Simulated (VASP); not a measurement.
VASP runs on ZrSe2 share one base input (PBE GGA, plane waves, VASP's PBE PAW potentials (set 64)) and change the settings named in each case.

### INCAR
```
SYSTEM = ZrSe2
PREC = Accurate; ENCUT = 300; LREAL = F
LASPH = T
EDIFF = 1E-6; NELM = 100; ALGO = Normal
LMAXMIX = 4
ISMEAR = 0; SIGMA = 0.136
GGA = PE
ISIF = 2
LWAVE = F; LCHARG = F
```

### KPOINTS
```
Automatic mesh
0
Gamma
7 7 1
0 0 0
```

File POSCAR:
```
ZrSe2
1
    3.7367330000     0.0000000000     0.0000000000
   -1.8683670000     3.2361060000     0.0000000000
    0.0000000000     0.0000000000    17.0998700000
Zr Se
1 2
Direct
  0.0000000000   0.0000000000   0.5000000000
  0.3333330000   0.6666670000   0.5906400000
  0.6666670000   0.3333330000   0.4093600000
```

POTCAR, in this order: Zr_sv Se (PBE.64 set). Program: vasp_std.

```tsv
change	E(σ→0) (eV/atom)	−TS (eV)
base run	-6.5070	-0.0004
GGA removed, POTCAR Zr_sv Se (LDA.64 set)	-7.1529	-0.0011
GGA_COMPAT = .FALSE., LNONCOLLINEAR = .TRUE., LSORBIT = .TRUE., MAGMOM = 0.0 0.0 0.0 0.0 0.0 0.0 0.0 0.0 0.0, program vasp_ncl	-6.5430	[?]
KPOINTS 4×4×1 Γ-centred mesh	-6.4702	-0.0025
LDAU = .TRUE., LDAUJ = 0 0, LDAUL = 2 -1, LDAUTYPE = 2, LDAUU = 6.0 0	-5.3747	0.0000
```

Q: Complete the blanks.

A: 
- GGA_COMPAT = .FALSE., LNONCOLLINEAR = .TRUE., LSORBIT = .TRUE., MAGMOM = 0.0 0.0 0.0 0.0 0.0 0.0 0.0 0.0 0.0, program vasp_ncl, −TS (eV): -0.0016

−TS here comes from the Gaussian smearing and isn't a physical entropy. It depends on the k-mesh: going from 7×7×1 to 4×4×1 changes it more than spin–orbit coupling does. Energies of different potentials or functionals have different zeros.  The cell holds a wide vacuum, so values per volume refer to the whole cell.

Left out are runs that ran out of time, are held back, or changed the cell or the kind of run, fixed moments of cells without a moment, rows past the twelfth, gaps on odd meshes, pressures of charged cells and columns that move by less than the noise.

The cell is a sheet or thin cut with vacuum, built from a generated structure.
